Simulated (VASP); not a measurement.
Consider the following.

```
SrSe
1.0
    0.00000     3.15034     3.15034
    3.15034     0.00000     3.15034
    3.15034     3.15034     0.00000
Sr Se
1 1
Direct
  0.96826   0.03174   0.96826
  0.50000   0.50000   0.50000
```

All values below come from PBE GGA, VASP's PBE PAW potentials (set 64) (plane waves; VASP). Numerical set-up: 480 eV cut-off, 8×8×8 Γ-centred mesh, Gaussian smearing of 0.050 eV, potentials Sr_sv Se.

**Question.** Which forces act on the atoms, in eV/Å?

**Answer.** 
| atom | Fx | Fy | Fz |
|---|---|---|---|
| Sr1 | 0.000 | 0.565 | 0.000 |
| Se2 | 0.000 | -0.565 | 0.000 |

**Question.** Give the stress tensor in GPa (positive for a compressed cell).

**Answer.** 
```
-0.12   0.00   0.00
 0.00   1.84   0.00
 0.00   0.00  -0.12
```
The pressure is its mean diagonal, 0.53 GPa.

The compound is SrSe in the rock salt structure. This cell was strained or had an atom moved on purpose.
